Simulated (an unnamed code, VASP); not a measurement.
**Si (generalised stacking fault on (111) of Si (shuffle set)): VASP beside the unnamed code**

One calculation is typed for both programs; each brings its own data sets. How far apart do they land? The cell is taken from a series of runs on this material, whose earlier steps may have relaxed, scaled, displaced or heated it; both programs get it as it stands.

Main program and level: unnamed code; plane waves, with VASP 6.6.1 beside it; PBE.

### Step 1. The starting structure

The cell holds 16 atoms: 16 Si. Cell: a = 3.867 Å, b = 3.867 Å, c = 25.416 Å, α = 90.7°, β = 95.8°, γ = 60.0°. It derives from Si. 64 atoms of Si, stacked on (1 1 1); one fault a cell: the periodic image above is shifted rigidly by 3.223 A along the in-plane vector of length 3.867 A (<110> type); atoms relaxed along the normal alone with the MACE-MP-0b2 potential. Lattice constants are starting values near those of PBE. Folded to one surface cell (a quarter of the atoms). The structure's axis is c.

Structure file:

```xyz
16
Lattice="3.8672 0.0000 0.0000 1.9336 3.3491 0.0000 -2.5781 1.1163 25.2602" Properties=species:S:1:pos:R:3 pbc="T T T"
Si    1.9336    3.3491    7.3419
Si    3.8672    2.2327    8.1429
Si    0.0000    2.2327   10.5158
Si    1.9336    1.1164   11.3065
Si    1.9336    1.1164   13.6769
Si    1.9336    3.3491   14.4680
Si    1.9336    3.3491   16.8385
Si    0.0000    2.2327   17.6291
Si    0.0000    2.2327   19.9993
Si   -1.9336    1.1164   20.7899
Si   -1.9336    1.1164   23.1603
Si    1.9336    3.3491   23.9515
Si    4.5117    2.2327    1.0617
Si    2.5782    1.1164    1.8523
Si    2.5781    1.1164    4.2253
Si    2.5781    3.3490    5.0263
```

### Step 2. VASP: single point, PBE, pair 1

A single point takes one fixed geometry, so differences don't come from the geometry; what else differs is listed under the comparison.

Lines of VASP's logs that name or quote its potential files are left out.

The input, INCAR:

```
SYSTEM = Si
PREC = Accurate
ENCUT = 500
EDIFF = 1E-06
NELM = 120
ISMEAR = -1
SIGMA = 0.025
LREAL = .FALSE.
ALGO = Normal
GGA = PE
NBANDS = 48
LORBIT = 11
LWAVE = .FALSE.
LCHARG = .FALSE.
ISIF = 2
LASPH = .TRUE.
GGA_COMPAT = .FALSE.
EFERMI = MIDGAP
KPAR = 4
```

The input, POSCAR:

```
Si
1.0
    3.8671600000      0.0000000000      0.0000000000
    1.9335800000      3.3490600000      0.0000000000
   -2.5781100000      1.1163500000     25.2602300000
Si
16
Direct
    0.2422100000      0.9031300000      0.2906500000
    0.9353000000      0.5592200000      0.3223600000
    0.0135750000      0.5279000000      0.4163000000
    0.7063400000      0.1841400000      0.4476000000
    0.7845400000      0.1528600000      0.5414400000
    0.4773100000      0.8090800000      0.5727600000
    0.5555050000      0.7778100000      0.6666000000
    0.2482500000      0.4340300000      0.6979000000
    0.3264400000      0.4027700000      0.7917300000
    0.0191850000      0.0589900000      0.8230300000
    0.0973800000      0.0277200000      0.9168700000
    0.7901500000      0.6839400000      0.9481900000
    0.8683500000      0.6526600000      0.0420300000
    0.5611150000      0.3089000000      0.0733300000
    0.6393900000      0.2775800000      0.1672700000
    0.3324800000      0.9336700000      0.1989800000
```

The input, KPOINTS:

```
Automatic mesh
0
Gamma
5 5 1
0 0 0
```

The projector-augmented-wave data sets are Si (PBE family, release 64).

Run with:

```
mpirun -np 4 vasp_std
```

Numbers of over 12 decimals in the logs are rounded to 6 here.

Output:

```text
[banner, memory and clock lines left out]
running    4 mpi-ranks, on    1 nodes
 distrk:  each k-point on    1 cores,    4 groups
 distr:  one band on    1 cores,    1 groups

 POSCAR found type information on POSCAR Si
 POSCAR found :  1 types and      16 ions
 LDA part: xc-table for (Slater+PW92), standard interpolation
 POSCAR, INCAR and KPOINTS ok, starting setup
 FFT: planning ... GRIDC
 FFT: planning ... GRID_SOFT
 FFT: planning ... GRID
 WAVECAR not read
 entering main loop
       N       E                     dE             d eps       ncg     rms          rms(c)
DAV:   1     0.146977265630E+03    0.14698E+03   -0.23659E+04  1248   0.107E+03
DAV:   2    -0.745597623452E+02   -0.22154E+03   -0.20752E+03  1536   0.160E+02
DAV:   3    -0.874266994224E+02   -0.12867E+02   -0.12626E+02  1608   0.349E+01
DAV:   4    -0.877009053642E+02   -0.27421E+00   -0.27261E+00  1584   0.631E+00
DAV:   5    -0.877087418730E+02   -0.78365E-02   -0.78262E-02  1544   0.973E-01    0.134E+01
DAV:   6    -0.867573492124E+02    0.95139E+00   -0.48191E-01  1528   0.200E+00    0.821E+00
DAV:   7    -0.863249185934E+02    0.43243E+00   -0.10821E+00  1408   0.307E+00    0.515E-01
DAV:   8    -0.863299372649E+02   -0.50187E-02   -0.63005E-02  1488   0.824E-01    0.242E-01
DAV:   9    -0.863321952309E+02   -0.22580E-02   -0.27704E-03  1584   0.190E-01    0.168E-01
DAV:  10    -0.863331739064E+02   -0.97868E-03   -0.53708E-04  1464   0.827E-02    0.598E-02
DAV:  11    -0.863334432544E+02   -0.26935E-03   -0.32324E-04  1448   0.655E-02    0.149E-02
DAV:  12    -0.863334472214E+02   -0.39670E-05   -0.84203E-06  1616   0.102E-02    0.111E-02
DAV:  13    -0.863334531470E+02   -0.59256E-05   -0.11936E-05  1448   0.125E-02    0.305E-03
DAV:  14    -0.863334533840E+02   -0.23703E-06   -0.24110E-07   960   0.192E-03
   1 F= -.86333453E+02 E0= -.86333387E+02  d E =-.133520E-03
```

OUTCAR, selected parts (step 2):

```text
ion  position               nearest neighbor table
   1  0.242  0.903  0.291-   2 2.37   2 2.37   2 2.37  16 2.40
   2  0.935  0.559  0.322-   1 2.37   1 2.37   1 2.37   3 2.37
   3  0.014  0.528  0.416-   4 2.37   4 2.37   4 2.37   2 2.37
   4  0.706  0.184  0.448-   3 2.37   3 2.37   3 2.37   5 2.37
   5  0.785  0.153  0.541-   6 2.37   6 2.37   6 2.37   4 2.37
   6  0.477  0.809  0.573-   5 2.37   5 2.37   5 2.37   7 2.37
   7  0.556  0.778  0.667-   8 2.37   8 2.37   8 2.37   6 2.37
   8  0.248  0.434  0.698-   7 2.37   7 2.37   7 2.37   9 2.37
   9  0.326  0.403  0.792-  10 2.37  10 2.37  10 2.37   8 2.37
  10  0.019  0.059  0.823-   9 2.37   9 2.37   9 2.37  11 2.37
  11  0.097  0.028  0.917-  12 2.37  12 2.37  12 2.37  10 2.37
  12  0.790  0.684  0.948-  11 2.37  11 2.37  11 2.37  13 2.37
  13  0.868  0.653  0.042-  14 2.37  14 2.37  14 2.37  12 2.37
  14  0.561  0.309  0.073-  13 2.37  13 2.37  13 2.37  15 2.37
  15  0.639  0.278  0.167-  16 2.37  16 2.37  16 2.37  14 2.37
  16  0.332  0.934  0.199-  15 2.37  15 2.37  15 2.37   1 2.40

  LATTYP: Found a triclinic cell.
 ALAT       =     3.8671600000
 B/A-ratio  =     1.0000002686
 C/A-ratio  =     7.2014774390
 COS(alpha) =     0.0115715283
 COS(beta)  =     0.3702945057
 COS(gamma) =     0.4999998657

 Subroutine GETGRP returns: Found  2 space group operations
 (whereof  1 operations were pure point group operations)

The static configuration has the point symmetry C_1 .
 The point group associated with its full space group is S_2 .

 Found     13 irreducible k-points:

   k-points           NKPTS =     13   k-points in BZ     NKDIM =     13   number of bands    NBANDS=     48

   dimension x,y,z NGX =    28 NGY =   28 NGZ =  192
   dimension x,y,z NGXF=    56 NGYF=   56 NGZF=  384

   ENCUT  =  500.0 eV  36.75 Ry    6.06 a.u.   7.05  7.05 46.34*2*pi/ulx,y,z

   NELECT =      64.0000    total number of electrons

 k-points in reciprocal lattice and weights: Automatic mesh
   0.00000000  0.00000000  0.00000000       0.040
   0.20000000  0.00000000  0.00000000       0.080
   0.40000000  0.00000000 -0.00000000       0.080
   0.00000000  0.20000000  0.00000000       0.080
   0.20000000  0.20000000  0.00000000       0.080
   0.40000000  0.20000000 -0.00000000       0.080
  -0.40000000  0.20000000  0.00000000       0.080
  -0.20000000  0.20000000  0.00000000       0.080
   0.00000000  0.40000000  0.00000000       0.080
   0.20000000  0.40000000  0.00000000       0.080
   0.40000000  0.40000000  0.00000000       0.080
  -0.40000000  0.40000000  0.00000000       0.080
  -0.20000000  0.40000000  0.00000000       0.080

 average (electrostatic) potential at core
       1 -83.5266       2 -83.5148       3 -83.4622       4 -83.4679       5 -83.4647
       6 -83.4645       7 -83.4649       8 -83.4649       9 -83.4649      10 -83.4649
      11 -83.4645      12 -83.4647      13 -83.4679      14 -83.4622      15 -83.5148
      16 -83.5266

 E-fermi :   5.9231

 k-point     1 :       0.0000    0.0000    0.0000
  band No.  band energies     occupation
    ...
     28       5.3627      2.00000
     29       5.3705      2.00000
     30       5.5552      2.00000
     31       5.6159      1.99999
     32       5.7909      1.98996
     33       7.1017      0.00000
     34       7.2238      0.00000
     35       7.2265      0.00000
     36       7.5642      0.00000
     37       7.5796      0.00000
    ...

 k-point     2 :       0.2000    0.0000    0.0000
  band No.  band energies     occupation
    ...
     28       4.4496      2.00000
     29       4.7868      2.00000
     30       4.8425      2.00000
     31       5.0550      2.00000
     32       5.1708      2.00000
     33       7.2247      0.00000
     34       7.3044      0.00000
     35       7.4329      0.00000
     36       7.5753      0.00000
     37       7.8295      0.00000
    ...

 k-point     3 :       0.4000    0.0000   -0.0000
  band No.  band energies     occupation
    ...
     28       3.8518      2.00000
     29       4.1630      2.00000
     30       4.1945      2.00000
     31       4.3260      2.00000
     32       4.5381      2.00000
     33       6.4280      0.00000
     34       6.4616      0.00000
     35       6.6924      0.00000
     36       7.0060      0.00000
     37       7.1174      0.00000
    ...

  Total       -0.1467608      0.4955236     -1.1948092     -0.0541063     -0.2125108      2.4771651
  in kB       -0.7187342      2.4267362     -5.8513593     -0.2649758     -1.0407328     12.1314628
  external PRESSURE =      -1.3811191 kB  Pullay stress =       0.0000000 kB

  energy-cutoff  :      500.00
  volume of cell :      327.15
      direct lattice vectors                 reciprocal lattice vectors
     3.867160000  0.000000000  0.000000000     0.258587697 -0.149295623  0.032989949
     1.933580000  3.349060000  0.000000000     0.000000000  0.298591246 -0.013195934
    -2.578110000  1.116350000 25.260230000     0.000000000  0.000000000  0.039587921

 POSITION                                       TOTAL-FORCE (eV/Angst)
 -----------------------------------------------------------------------------------
      1.93361      3.34910      7.34189         0.660886      0.037223     -0.026230
      3.86717      2.23273      8.14289        -0.155690     -0.041801      0.016822
     -0.00003      2.23271     10.51583         0.154968     -0.011194     -0.000018
      1.93362      1.11637     11.30648        -0.027155     -0.000545     -0.007633
      1.93362      1.11637     13.67690         0.029629     -0.001891      0.011175
      1.93362      3.34906     14.46805        -0.006969      0.000394     -0.008861
      1.93362      3.34909     16.83847         0.005991     -0.000814      0.005219
     -0.00001      2.23269     17.62911        -0.001847      0.000558     -0.007304
      0.00002      2.23275     19.99928         0.001847     -0.000558      0.007304
     -1.93361      1.11635     20.78993        -0.005991      0.000814     -0.005219
     -1.93361      1.11638     23.16035         0.006969     -0.000394      0.008861
      1.93355      3.34907     23.95150        -0.029629      0.001891     -0.011175
      4.51166      2.23272      1.06169         0.027155      0.000545      0.007633
      2.57815      1.11639      1.85233        -0.154968      0.011194      0.000018
      2.57811      1.11636      4.22528         0.155690      0.041801     -0.016822
      2.57809      3.34905      5.02628        -0.660886     -0.037223      0.026230
 -----------------------------------------------------------------------------------
    total drift:                                0.000000      0.000000     -0.000000

  FREE ENERGIE OF THE ION-ELECTRON SYSTEM (eV)
  ---------------------------------------------------
  free  energy   TOTEN  =       -86.3334533840 eV

  energy  without entropy=      -86.3333198639  energy(sigma->0) =      -86.33338662

 total charge
# of ion       s       p       d       tot
------------------------------------------
    1        0.749   0.920   0.000   1.670
    2        0.751   0.922   0.000   1.673
    3        0.749   0.930   0.000   1.679
    4        0.748   0.930   0.000   1.679
    5        0.748   0.930   0.000   1.679
    6        0.748   0.931   0.000   1.679
    7        0.748   0.931   0.000   1.679
    8        0.748   0.931   0.000   1.679
    9        0.748   0.931   0.000   1.679
   10        0.748   0.931   0.000   1.679
   11        0.748   0.931   0.000   1.679
   12        0.748   0.930   0.000   1.679
   13        0.748   0.930   0.000   1.679
   14        0.749   0.930   0.000   1.679
   15        0.751   0.922   0.000   1.673
   16        0.749   0.920   0.000   1.670
--------------------------------------------------
tot         11.980  14.849   0.000  26.830

[... 3 further parts left out ...]
```

The run ends at a pressure of -0.14 GPa, with forces up to 0.66 eV/Å.

### Step 3. The unnamed code: single point, PBE, pair 1

The unnamed code runs on its default PAW (the set named soft_2) files.

The same cell, functional, mesh and smearing now go to the unnamed code, which takes its cutoff from its data sets.

The input, input.yaml:

```yaml
crystal:
  lattice:
    - [3.86716, 0.0, 0.0]
    - [1.93358, 3.34906, 0.0]
    - [-2.57811, 1.11635, 25.26023]
  atoms:
    - { symbol: Si, position: [0.24221, 0.90313, 0.29065] }
    - { symbol: Si, position: [0.9353, 0.55922, 0.32236] }
    - { symbol: Si, position: [0.01357, 0.5279, 0.4163] }
    - { symbol: Si, position: [0.70634, 0.18414, 0.4476] }
    - { symbol: Si, position: [0.78454, 0.15286, 0.54144] }
    - { symbol: Si, position: [0.47731, 0.80908, 0.57276] }
    - { symbol: Si, position: [0.5555, 0.77781, 0.6666] }
    - { symbol: Si, position: [0.24825, 0.43403, 0.6979] }
    - { symbol: Si, position: [0.32644, 0.40277, 0.79173] }
    - { symbol: Si, position: [0.01918, 0.05899, 0.82303] }
    - { symbol: Si, position: [0.09738, 0.02772, 0.91687] }
    - { symbol: Si, position: [0.79015, 0.68394, 0.94819] }
    - { symbol: Si, position: [0.86835, 0.65266, 0.04203] }
    - { symbol: Si, position: [0.56111, 0.3089, 0.07333] }
    - { symbol: Si, position: [0.63939, 0.27758, 0.16727] }
    - { symbol: Si, position: [0.33248, 0.93367, 0.19898] }
kpoints:
  mp_grid: { grid: [5, 5, 1] }
hamiltonian:
  xc: pbe
scf:
  occupations: { method: fermi_dirac, width: 0.025 }
output:
  forces: true
  stress: true
  populations: true
  dos:
    method: { smearing: { sigma: 0.08 } }
    de: 0.1
    projected: { site_lists: { Si: [Si] } }
  eigenvalues: true
  write_density: true
  write_potential: true
  volumetric_format: npy
```

Run with:

```
dft run input.yaml --threads 4 --pin off --max-ram 8192MiB --backend cpu --events-out ev --progress --plain --runs-dir out
```

Output:

```text
Warning: the atoms were moved onto the symmetric positions of the space group found under crystal.symmetry.tolerance 1.0e-5 (fractional; no operation is sought that the atoms, as they stand in a round, miss by more than twice it, and no atom is moved by as much as it), and the run uses the moved positions. Before a round's move an operation carried an atom to 2.90e-5 Å from where it should land, the largest such dist [...]
Engine: dft, x86_64-unknown-linux-gnu
Pseudopotentials: kind: paw
Pseudopotential: Si, paw, valence charge 4, recommended cutoff 420 eV (normal), Si.paw
Functional definition: PBE
  parameter kappa = 0.804
  parameter beta = 0.066725
  exchange = pbe_x(kappa = kappa, mu = beta*pi^2/3)
  correlation = pbe_c(beta = beta)
Crystal: 16 atoms, lattice volume = 327.154 Å³
Basis set: ecut = 420 eV, 6459 PW (Γ), exchange–correlation on 54×54×360 points (8 copies of the dense FFT grid, shifted against one another)
Bands: 48, of which v1, the nominal top of the filled ones, is band 32 counted from 1 (31 counted from 0)
Symmetry: 2 space group operations
Space group: P-1 (ITA 2), of the structure as read, at distance tolerance 6.9e-5 Å
k-points: 13 of 25
Non-local potential: Si, projectors of the file, l = 0: 2, l = 1: 2, l = 2: 2
PAW form: soft (Blöchl's): semilocal exchange-correlation on the pseudo side does not see the compensation charge
PAW one-centre angular grid: Si, 110 points (default); XC on 64 Gauss nodes
Initial density: superposition of atomic densities (neutral atoms: chi_scale 0, normalization atom), corrected by the library's trained network
Initial wavefunctions: pseudopotential atomic-orbital guess
Functional: x = pbe(κ = 0.804, μ = 0.219515), c = pbe(β = 0.066725)
SCF iter   1: F=—  HF=-10172.495295 eV  |F-HF|=—  |Δ(HF+E_count)|=         —  Δρ=1.11e-3  dr2=2.94e-3  ethr=1.77e-3  ⟨swp⟩=7.5  Hψ=3287  notcnv=0  defer=11
preconditioner: auto → Resta (q_TF=auto, 2.079 Å⁻¹)  ε∞=5.4  [insulator: Δε(μ)=0.285 eV  Ē_g=7.807 eV  σ=0.025 eV  W_gap=0.99  n_scr=60 (ndim 8)  ℏωp=16.4 eV  f_vac=0.000  D(μ)=0.03/eV (n_scr^D=0)  ε∞_Penn≈5.4]
SCF iter   2: F=—  HF=-10172.497239 eV  |F-HF|=—  |Δ(HF+E_count)|=   1.94e-3  Δρ=6.05e-4  dr2=9.13e-4  ethr=4.59e-6  ⟨swp⟩=2.1  Hψ=1122  notcnv=0  defer=74
SCF iter   3: F=—  HF=-10172.497663 eV  |F-HF|=—  |Δ(HF+E_count)|=   4.25e-4  Δρ=9.89e-5  dr2=2.43e-5  ethr=1.43e-6  ⟨swp⟩=2.4  Hψ=916  notcnv=0  defer=74
SCF iter   4: F=—  HF=-10172.497692 eV  |F-HF|=—  |Δ(HF+E_count)|=   2.80e-5  Δρ=3.75e-5  dr2=4.22e-6  ethr=3.80e-8  ⟨swp⟩=2.8  Hψ=958  notcnv=0  defer=74
iter 5 did not close the SCF: its close was put off for the readings that it lacked (scf_convergence_deferred on its scf_iter line)
SCF iter   5: F=-10172.497694 eV  HF=-10172.497694 eV  |F-HF|=4.09e-8  |Δ(HF+E_count)|=   2.21e-6  Δρ=4.03e-6  dr2=6.68e-8  ethr=6.60e-9  ⟨swp⟩=2.0  Hψ=894  notcnv=0  defer=74
SCF iter   6: F=-10172.497694 eV  HF=-10172.497694 eV  |F-HF|=2.45e-9  |Δ(HF+E_count)|=   5.61e-8  Δρ=1.28e-6  dr2=6.03e-9  ethr=1.04e-10  ⟨swp⟩=16.3  Hψ=4880  notcnv=0
SCF 1 converged in 6 iterations: F = -10172.497694 eV  dr2 = 6.03e-9
  greatest PAW one-centre occupation: 0.632 electrons in one spin orbital (limit 2), on the Si atom at site 14 (counted from 0), in its partial waves of l = 0
SCF converged after 6 iterations
Free energy (F): -10172.497694 eV
Harris-Foulkes:  -10172.497694 eV  (|F-HF|=2.45e-9)
Internal energy: -10172.497557 eV  (E = F + TS)
E sigma→0 (E₀):  -10172.497625 eV
Entropy (-TS):   -0.000137 eV (-0.009 meV/atom)
Fermi energy:    6.317034 eV
--- Per-component energies (eV) ---
  E_band       = 65.727563
  E_kinetic    = 641.543389
  E_local      = -446.955275  (includes V_loc(G=0)·N_el)
  E_nonlocal   = 413.553170
  E_hartree    = 121.043389
  E_xc         = -880.798839
  E_vxc        = -745.031371  (∫ρ·V_xc dr)
  E_paw        = -8204.305111  (= ΣΔE_a)
  E_vpaw       = -39.468844  (= ΣTr[D̂ρ^β])
  E_aug_tail   = 0.000102  (compensation charges beyond the density's cutoff)
  E_ewald      = -1816.578381
  E_smearing   = -0.000137  (= −TS)
  E_closure    = 0.000000  (closes the sum)
  Σ components = -10172.497694   (vs F -10172.497694, Δ=0.00e0)
--- Forces (eV/Å), atoms counted from 1 ---
  atom   1  Si     0.65864199     0.03685719    -0.02825219
  atom   2  Si    -0.15603916    -0.04160563     0.01755838
  atom   3  Si     0.15466570    -0.01122288    -0.00023503
  atom   4  Si    -0.02727104    -0.00054385    -0.00751753
  atom   5  Si     0.02958078    -0.00191253     0.01112005
  atom   6  Si    -0.00699020     0.00041093    -0.00877291
  atom   7  Si     0.00598717    -0.00083284     0.00513816
  atom   8  Si    -0.00185563     0.00057884    -0.00727629
  atom   9  Si     0.00185563    -0.00057884     0.00727629
  atom  10  Si    -0.00598717     0.00083284    -0.00513816
  atom  11  Si     0.00699020    -0.00041093     0.00877291
  atom  12  Si    -0.02958078     0.00191253    -0.01112005
  atom  13  Si     0.02727104     0.00054385     0.00751753
  atom  14  Si    -0.15466570     0.01122288     0.00023503
  atom  15  Si     0.15603916     0.04160563    -0.01755838
  atom  16  Si    -0.65864199    -0.03685719     0.02825219
  max |Σ_I F_I| component: 0.00e0 eV/Å
--- Stress (GPa, compression-positive) ---
        0.009181      -0.021491       1.206892
       -0.021491       0.322443      -0.104154
        1.206892      -0.104155      -0.506902
  P = ⅓ Tr σ = -0.0584 GPa (-0.584 kbar)
--- Band table (eV; the first three rows and the last of 13) ---
  k-point 0: bands = [... 28 lower, 5.7653, 5.9505, 6.0111, 6.1855, 7.4922, 7.6142, 7.6169, 7.9542, ... 12 higher]
  k-point 1: bands = [... 28 lower, 5.1274, 5.2611, 5.4282, 5.6246, 7.5138, 7.6978, 7.8537, 8.0044, ... 12 higher]
  k-point 2: bands = [... 28 lower, 4.3279, 4.6901, 4.8378, 5.0789, 6.6549, 6.9487, 7.2415, 7.2981, ... 12 higher]
  k-point 12: bands = [... 28 lower, 3.7798, 4.0843, 4.2550, 4.2953, 7.1884, 7.7185, 8.1132, 8.3256, ... 12 higher]
--- Löwdin populations: 16 sites ---
  site symbol       q [e]
     0     Si      3.9697
     1     Si      3.9543
     2     Si      3.9651
     3     Si      3.9630
     4     Si      3.9633
     5     Si      3.9634
     6     Si      3.9633
     7     Si      3.9633
     8     Si      3.9633
     9     Si      3.9633
    10     Si      3.9634
    11     Si      3.9633
    12     Si      3.9630
    13     Si      3.9651
    14     Si      3.9543
    15     Si      3.9697
  spilling = 0.009205 (of n_electrons = 64.000000)
```

Elapsed: 3.6 s, on 4 threads of Intel Xeon Platinum 8488C (Sapphire Rapids), shared host; peak memory 0.9 GiB.

(Part 1 of 2 ends here.)

[Lines on the potential files, build, host, timing and source positions are cut from VASP's logs without a mark.]

[Logs are printed without paths, hosts, clocks, repeated set-up lines and the standing remarks that a program may print on its own settings, such as how far it seeks lower states.]

[Hosts, paths, dates, database ids (printed as entryN), source tags and the programs' standing remarks are cut or masked in the printed files.]

[VASP runs that did not converge can be left out without a line of their own.]
